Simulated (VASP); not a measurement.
# Zr3TiO8 (Pm-3m) in VASP: a series of runs

Zr3TiO8 is run at these levels: PBEsol; tasks: single point.

All numbers are computed with VASP 6.6.1; they aren't measurements. Logs are shortened: lines on timing, memory, paths and dates and some standing lists are left out, and cuts for length are marked.

### 1 The cell of the first run

It takes space group Pm-3m (No. 221, cubic). The conventional cell has a = 5.062 Å, b = 5.062 Å, c = 5.062 Å, α = 90.00°, β = 90.00°, γ = 90.00°. Within 2.9 Å of Ti (site symmetry m-3m) lie 8 O at 2.19 Å. Within 2.9 Å of O (site symmetry 3m) lie 1 Ti at 2.19 Å and 3 Zr at 2.19 Å and 6 O at 2.53 Å. Zr (site symmetry 4/mmm) has 8 O at 2.19 Å within 2.9 Å.

### 2 Single point, PBEsol

Input file INCAR:

```
PREC = Accurate
ENCUT = 600
EDIFF = 1E-6
ISMEAR = 0
SIGMA = 0.1
LREAL = F
LASPH = T
NELM = 120
ALGO = Normal
ISIF = 2
LWAVE = F
LCHARG = F
GGA = PS
NBANDS = 60
GGA_COMPAT = F
```

Input file KPOINTS:

```
Automatic mesh
0
Gamma
  4 4 4
```

Input file POSCAR:

```
Zr3TiO8
1.0
    5.0623521753      0.0000000000      0.0000000000
    0.0000000000      5.0623521753      0.0000000000
    0.0000000000      0.0000000000      5.0623521753
Ti O Zr
1 8 3
Direct
    0.0000000000      0.0000000000      0.0000000000
    0.2500000000      0.2500000000      0.7500000000
    0.2500000000      0.7500000000      0.7500000000
    0.2500000000      0.7500000000      0.2500000000
    0.2500000000      0.2500000000      0.2500000000
    0.7500000000      0.2500000000      0.2500000000
    0.7500000000      0.7500000000      0.2500000000
    0.7500000000      0.7500000000      0.7500000000
    0.7500000000      0.2500000000      0.7500000000
    0.0000000000      0.5000000000      0.5000000000
    0.5000000000      0.0000000000      0.5000000000
    0.5000000000      0.5000000000      0.0000000000
```

Potentials or basis: VASP PAW PBE potentials, release 64 (Ti_sv, O, Zr_sv).

Launch:

```bash
> cat potpaw_PBE.64/Ti_sv/POTCAR potpaw_PBE.64/O/POTCAR potpaw_PBE.64/Zr_sv/POTCAR > POTCAR
> mpirun -np 1 vasp_std > vasp.out
```

OUTCAR:

```text
PREC = Accurate
   ENCUT = 600
   EDIFF = 1E-6
   ISMEAR = 0
   LREAL = F
   LASPH = T
   NELM = 120
   ISIF = 2
   GGA = PS

 ion  position               nearest neighbor table
   1  0.000  0.000  0.000-   2 2.19   3 2.19   4 2.19   5 2.19   6 2.19   7 2.19   8 2.19   9 2.19

   2  0.250  0.250  0.750-   1 2.19  10 2.19  11 2.19  12 2.19
   3  0.250  0.750  0.750-   1 2.19  10 2.19  11 2.19  12 2.19
   4  0.250  0.750  0.250-   1 2.19  10 2.19  11 2.19  12 2.19
   5  0.250  0.250  0.250-   1 2.19  10 2.19  11 2.19  12 2.19
   6  0.750  0.250  0.250-   1 2.19  10 2.19  11 2.19  12 2.19
   7  0.750  0.750  0.250-   1 2.19  10 2.19  11 2.19  12 2.19
   8  0.750  0.750  0.750-   1 2.19  10 2.19  11 2.19  12 2.19
   9  0.750  0.250  0.750-   1 2.19  10 2.19  11 2.19  12 2.19
  10  0.000  0.500  0.500-   2 2.19   3 2.19   4 2.19   5 2.19   6 2.19   7 2.19   8 2.19   9 2.19
                            11 3.58  12 3.58  12 3.58  11 3.58  11 3.58  12 3.58  12 3.58  11 3.58
  11  0.500  0.000  0.500-   2 2.19   3 2.19   4 2.19   5 2.19   6 2.19   7 2.19   8 2.19   9 2.19
                            10 3.58  12 3.58  12 3.58  10 3.58  12 3.58  12 3.58  10 3.58  10 3.58
  12  0.500  0.500  0.000-   2 2.19   3 2.19   4 2.19   5 2.19   6 2.19   7 2.19   8 2.19   9 2.19
                            10 3.58  11 3.58  10 3.58  11 3.58  11 3.58  11 3.58  10 3.58  10 3.58

  LATTYP: Found a simple cubic cell.
 ALAT       =     5.0623521753

  Lattice vectors:

 A1 = (   5.0623521753,   0.0000000000,   0.0000000000)
 A2 = (   0.0000000000,   5.0623521753,   0.0000000000)
 A3 = (   0.0000000000,   0.0000000000,   5.0623521753)

Analysis of symmetry for initial positions (statically):
=====================================================================
 Subroutine PRICEL returns:
 Original cell was already a primitive cell.

 Routine SETGRP: Setting up the symmetry group for a
 simple cubic supercell.

 Subroutine GETGRP returns: Found 48 space group operations
 (whereof 48 operations were pure point group operations)
 out of a pool of 48 trial point group operations.

The static configuration has the point symmetry O_h .

Analysis of symmetry for dynamics (positions and initial velocities):
=====================================================================
 Subroutine PRICEL returns:
 Original cell was already a primitive cell.

 Routine SETGRP: Setting up the symmetry group for a
 simple cubic supercell.

 Subroutine GETGRP returns: Found 48 space group operations
 (whereof 48 operations were pure point group operations)
 out of a pool of 48 trial point group operations.

The dynamic configuration has the point symmetry O_h .

 Subroutine INISYM returns: Found 48 space group operations
 (whereof 48 operations are pure point group operations),
 and found     1 'primitive' translations

----------------------------------------------------------------------------------------

                                     Primitive cell

  volume of cell :     129.7350

  direct lattice vectors                    reciprocal lattice vectors
     5.062352175  0.000000000  0.000000000     0.197536632  0.000000000  0.000000000
     0.000000000  5.062352175  0.000000000     0.000000000  0.197536632  0.000000000
     0.000000000  0.000000000  5.062352175     0.000000000  0.000000000  0.197536632

  length of vectors
     5.062352175  5.062352175  5.062352175     0.197536632  0.197536632  0.197536632

  position of ions in fractional coordinates (direct lattice)
     0.000000000  0.000000000  0.000000000
     0.250000000  0.250000000  0.750000000
     0.250000000  0.750000000  0.750000000
     0.250000000  0.750000000  0.250000000
     0.250000000  0.250000000  0.250000000
     0.750000000  0.250000000  0.250000000
     0.750000000  0.750000000  0.250000000
     0.750000000  0.750000000  0.750000000
     0.750000000  0.250000000  0.750000000
     0.000000000  0.500000000  0.500000000
     0.500000000  0.000000000  0.500000000
     0.500000000  0.500000000  0.000000000

  ion indices of the primitive-cell ions
   primitive index   ion index
                 1           1
                 2           2
                 3           3
                 4           4
                 5           5
                 6           6
                 7           7
                 8           8
                 9           9
                10          10
                11          11
                12          12

----------------------------------------------------------------------------------------

 KPOINTS: Automatic mesh

Automatic generation of k-mesh.
 Grid dimensions read from file:
 generate k-points for:    4    4    4

 Generating k-lattice:

  Cartesian coordinates                     Fractional coordinates (reciprocal lattice)
     0.049384158  0.000000000  0.000000000     0.250000000  0.000000000  0.000000000
     0.000000000  0.049384158  0.000000000     0.000000000  0.250000000  0.000000000
     0.000000000  0.000000000  0.049384158     0.000000000  0.000000000  0.250000000

  Length of vectors
     0.049384158  0.049384158  0.049384158

  Shift w.r.t. Gamma in fractional coordinates (k-lattice)
     0.000000000  0.000000000  0.000000000

 Subroutine IBZKPT returns following result:
 ===========================================

 Found     10 irreducible k-points:

 Following reciprocal coordinates:
            Coordinates               Weight
  0.000000  0.000000  0.000000      1.000000
  0.250000  0.000000  0.000000      6.000000
  0.500000  0.000000  0.000000      3.000000
  0.250000  0.250000  0.000000     12.000000
  0.500000  0.250000  0.000000     12.000000
  0.500000  0.500000  0.000000      3.000000
  0.250000  0.250000  0.250000      8.000000
  0.500000  0.250000  0.250000     12.000000
  0.500000  0.500000  0.250000      6.000000
  0.500000  0.500000  0.500000      1.000000
   k-points           NKPTS =     10   k-points in BZ     NKDIM =     10   number of bands    NBANDS=     60
   number of dos      NEDOS =    301   number of ions     NIONS =     12
   total plane-waves  NPLWV =  64000
   dimension x,y,z NGX =    40 NGY =   40 NGZ =   40
   dimension x,y,z NGXF=    80 NGYF=   80 NGZF=   80
   ions per type =               1   8   3
   NGX,Y,Z   is equivalent  to a cutoff of  13.14, 13.14, 13.14 a.u.
   NGXF,Y,Z  is equivalent  to a cutoff of  26.27, 26.27, 26.27 a.u.
 SYSTEM =  unknown system
   PREC   = accura    normal or accurate (medium, high low for compatibility)
   ISTART =      0    job   : 0-new  1-cont  2-samecut
   ICHARG =      2    charge: 1-file 2-atom 10-const
   ISPIN  =      1    spin polarized calculation?
   LNONCOLLINEAR =      F non collinear calculations
   LSORBIT =      F    spin-orbit coupling
   LASPH  =      T    aspherical Exc in radial PAW
   ENCUT  =  600.0 eV  44.10 Ry    6.64 a.u.  10.11 10.11 10.11*2*pi/ulx,y,z
   NELM   =    120;   NELMIN=  2; NELMDL= -5     # of ELM steps
   EDIFF  = 0.1E-05   stopping-criterion for ELM
   LREAL  =      F    real-space projection
   EDIFFG = 0.1E-04   stopping-criterion for IOM
   NSW    =      0    number of steps for IOM
   IBRION =     -1    ionic relax: 0-MD 1-quasi-New 2-CG
   NFREE  =      0    steps in history (QN), initial steepest desc. (CG)
   ISIF   =      2    stress and relaxation
   ISYM   =      2    0-nonsym 1-usesym 2-fastsym
   POTIM  = 0.5000    time-step for ionic-motion
   TEBEG  =    0.0;   TEEND  =   0.0 temperature during run
   PSTRESS=    0.0 pullay stress
   NELECT =      96.0000    total number of electrons
   NUPDOWN=      -1.0000    fix difference up-down
   EMIN   =  10.00;   EMAX   =-10.00  energy-range for DOS
   EFERMI =   0.00;   METHOD = LEGACY
   ISMEAR =     0;   SIGMA  =   0.10  broadening in eV -4-tet -1-fermi 0-gaus
   EFERMI_NEDOS =   21; number of points for ismear=-14 and -15
   IALGO  =     38    algorithm
   IMIX   =      4    mixing-type and parameters
     AMIX     =   0.40;   BMIX     =  1.00
     AMIX_MAG =   1.60;   BMIX_MAG =  1.00
  volume/ion in A,a.u.               =      10.81        72.96
  Fermi-wavevector in a.u.,A,eV,Ry     =   1.480743  2.798198 29.832113  2.192598
  Thomas-Fermi vector in A             =   2.594739
   LORBIT       =      0    0 simple, 1 ext, 2 COOP (PROOUT), +10 PAW based schemes
   GGA     = PS    functional components
   LHFCALC =     F    Hartree Fock is set to
   AEXX    =    0.0000 exact exchange contribution
   IVDW    =     0    specifies the selected vdW correction
   LEPSILON=     F    determine dielectric tensor
   LRPA    =     F    only Hartree local field effects (RPA)
 non-spin polarized calculation
 Gauss-broadening in eV      SIGMA  =   0.10
  energy-cutoff  :      600.00
  volume of cell :      129.73
 maximum number of plane-waves:      4385
   NGX = 21   NGY = 21   NGZ = 21

 number of electron      96.0000052 magnetization

 Free energy of the ion-electron system (eV)
  ---------------------------------------------------
  ext. energy  EPLUGINS =         0.00000000
  ---------------------------------------------------
  free energy    TOTEN  =      -116.53001219 eV

  energy without entropy =     -116.53001219  energy(sigma->0) =     -116.53001219

 E-fermi :   7.5269     XC(G=0): -12.0193

 val. band max:        6.9132025835   @ k =   0.0000   0.0000   0.0000
 cond. band min:       8.2591573671   @ k =   0.0000   0.0000   0.0000
 fundamental gap:      1.3459547836
 Fermi energy:         7.5269070957

 k-point     1 :       0.0000    0.0000    0.0000
  band No.  band energies     occupation
      1     -50.8612      2.00000
      2     -41.1441      2.00000
      3     -41.0918      2.00000
      4     -41.0918      2.00000
      5     -27.1052      2.00000
      6     -27.1052      2.00000
[... 52 lines left out ...]
     59      11.5454      0.00000
     60      13.2384      0.00000

 k-point     2 :       0.2500    0.0000    0.0000
  band No.  band energies     occupation
      1     -50.8611      2.00000
      2     -41.1375      2.00000
      3     -41.0984      2.00000
      4     -41.0917      2.00000
      5     -27.1051      2.00000
      6     -27.1050      2.00000
[... 52 lines left out ...]
     59      11.4670      0.00000
     60      13.1922      0.00000

 k-point     3 :       0.5000    0.0000    0.0000
  band No.  band energies     occupation
      1     -50.8611      2.00000
      2     -41.1267      2.00000
      3     -41.1092      2.00000
      4     -41.0917      2.00000
      5     -27.1050      2.00000
      6     -27.1048      2.00000
[... 430 lines left out ...]
     59      11.4823      0.00000
     60      12.9906      0.00000

 k-point    10 :       0.5000    0.5000    0.5000
  band No.  band energies     occupation
      1     -50.8611      2.00000
      2     -41.1091      2.00000
      3     -41.1091      2.00000
      4     -41.1091      2.00000
      5     -27.1057      2.00000
      6     -27.1057      2.00000
[... 52 lines left out ...]
     59      11.3394      0.00000
     60      12.9983      0.00000

------------------------ aborting loop because EDIFF is reached ----------------------------------------

  FORCE on cell =-STRESS in cart. coord.  units (eV):
  Direction    XX          YY          ZZ          XY          YZ          ZX
  --------------------------------------------------------------------------------------
  -------------------------------------------------------------------------------------
  Total       -6.1180071     -6.1180071     -6.1180071      0.0000000     -0.0000000     -0.0000000
  in kB      -75.5550492    -75.5550492    -75.5550492      0.0000000     -0.0000000     -0.0000000
  external PRESSURE =     -75.5550492 kB  Pullay stress =       0.0000000 kB

 VOLUME and BASIS-vectors are now :
 -----------------------------------------------------------------------------
  energy-cutoff  :      600.00
  volume of cell :      129.73
      direct lattice vectors                 reciprocal lattice vectors
     5.062352175  0.000000000  0.000000000     0.197536632  0.000000000  0.000000000
     0.000000000  5.062352175  0.000000000     0.000000000  0.197536632  0.000000000
     0.000000000  0.000000000  5.062352175     0.000000000  0.000000000  0.197536632

 POSITION                                       TOTAL-FORCE (eV/Angst)
 -----------------------------------------------------------------------------------
      0.00000      0.00000      0.00000         0.000000     -0.000000      0.000000
      1.26559      1.26559      3.79676        -0.466276     -0.466276      0.466276
      1.26559      3.79676      3.79676        -0.466276      0.466276      0.466276
      1.26559      3.79676      1.26559        -0.466276      0.466276     -0.466276
      1.26559      1.26559      1.26559        -0.466276     -0.466276     -0.466276
      3.79676      1.26559      1.26559         0.466276     -0.466276     -0.466276
      3.79676      3.79676      1.26559         0.466276      0.466276     -0.466276
      3.79676      3.79676      3.79676         0.466276      0.466276      0.466276
      3.79676      1.26559      3.79676         0.466276     -0.466276      0.466276
      0.00000      2.53118      2.53118         0.000000     -0.000000      0.000000
      2.53118      0.00000      2.53118         0.000000     -0.000000      0.000000
      2.53118      2.53118      0.00000         0.000000     -0.000000      0.000000
 -----------------------------------------------------------------------------------
    total drift:                                0.000000      0.000000      0.000000

  FREE ENERGIE OF THE ION-ELECTRON SYSTEM (eV)
  ---------------------------------------------------
  free  energy   TOTEN  =      -116.5300121931 eV

  energy  without entropy=     -116.5300121931  energy(sigma->0) =     -116.53001219
```

Wall time 2 min (1 thread of Intel Xeon (Emerald Rapids), shared host); peak memory 0.28 GiB.

Results:

```yaml
Free_energy: -116.5300 eV
Pressure: -7.6 GPa
Band_gap_on_the_k_mesh: 1.35 eV
```

Levels at points of the mesh, in eV from the valence-band top:
```tsv
k point	band 46	band 47	band 48	band 49	band 50	band 51
(0.00, 0.00, 0.00)	-0.18	-0.18	0.00	1.35	1.35	3.14
(0.50, 0.00, 0.00)	-0.76	-0.38	-0.27	1.50	1.61	3.00
(0.50, 0.50, 0.00)	-0.80	-0.80	-0.79	1.43	1.85	2.11
(0.50, 0.50, 0.50)	-1.75	-1.75	-1.75	1.44	1.44	2.48
```

Caveat: the cell stands under tension; the PAW data sets were made with another functional, which shifts forces and pressure a little. A k mesh can miss the band edges.

### 3 Single point, PBEsol

This run uses another cell than the first one, of 10.41 Å³/atom.

Input file INCAR:

```
SYSTEM = Zr3TiO8
  ALGO = Normal
  EDIFF = 1E-6
  ENCUT = 600
  GGA = PS
  GGA_COMPAT = .False.
  ISIF = 2
  ISMEAR = 0
  LASPH = .True.
  LCHARG = .True.
  LELF = .True.
  LREAL = .False.
  LVHAR = .True.
  LWAVE = .False.
  NBANDS = 60
  NELM = 120
  PREC = Accurate
  SIGMA = 0.02
```

Input file KPOINTS:

```
k-points
0
Gamma
  6 6 6
  0 0 0
```

Input file POSCAR:

```
Zr3TiO8
1.0
    4.9995841681      0.0000000000      0.0000000000
    0.0000000000      4.9995841681      0.0000000000
    0.0000000000      0.0000000000      4.9995841681
Ti O Zr
1 8 3
Direct
    0.0000000000      0.0000000000      0.0000000000
    0.2453716463      0.2453716463      0.7546283537
    0.2453716463      0.7546283537      0.7546283537
    0.2453716463      0.7546283537      0.2453716463
    0.2453716463      0.2453716463      0.2453716463
    0.7546283537      0.2453716463      0.2453716463
    0.7546283537      0.7546283537      0.2453716463
    0.7546283537      0.7546283537      0.7546283537
    0.7546283537      0.2453716463      0.7546283537
    0.0000000000      0.5000000000      0.5000000000
    0.5000000000      0.0000000000      0.5000000000
    0.5000000000      0.5000000000      0.0000000000
```

Potentials or basis: VASP PAW PBE potentials, release 64 (Ti_sv, O, Zr_sv).

Launch:

```bash
> cat potpaw_PBE.64/Ti_sv/POTCAR potpaw_PBE.64/O/POTCAR potpaw_PBE.64/Zr_sv/POTCAR > POTCAR
> mpirun -np 1 vasp_std > vasp.out
```

It took 3.2 min on 1 thread of Intel Xeon (Emerald Rapids), shared host; peak memory 0.34 GiB.

It converged, with:

* Free energy: -116.7678 eV
* Pressure: 0.3 GPa
* Largest force: 0.009 eV/Å
* Band gap on the k mesh: 1.68 eV

Forces in eV/Å, atoms in the order of the input:
```
Ti   0.000  0.000  0.000
O    0.005  0.005 -0.005
O    0.005 -0.005 -0.005
O    0.005 -0.005  0.005
O    0.005  0.005  0.005
O   -0.005  0.005  0.005
O   -0.005 -0.005  0.005
O   -0.005 -0.005 -0.005
O   -0.005  0.005 -0.005
Zr   0.000  0.000  0.000
Zr   0.000  0.000  0.000
Zr   0.000  0.000  0.000
```

Levels at points of the mesh, in eV from the valence-band top:
| k point | band 46 | band 47 | band 48 | band 49 | band 50 | band 51 |
| --- | --- | --- | --- | --- | --- | --- |
| (0.00, 0.00, 0.00) | -0.08 | -0.08 | 0.00 | 1.68 | 1.68 | 3.04 |
| (0.50, 0.00, 0.00) | -0.69 | -0.31 | -0.23 | 1.84 | 1.98 | 3.57 |
| (0.50, 0.50, 0.00) | -0.74 | -0.74 | -0.64 | 1.76 | 2.24 | 2.34 |
| (0.50, 0.50, 0.50) | -1.89 | -1.67 | -1.67 | 1.75 | 1.75 | 2.81 |

Caveat: the PAW data sets were made with another functional, which shifts forces and pressure a little. A k mesh can miss the band edges.
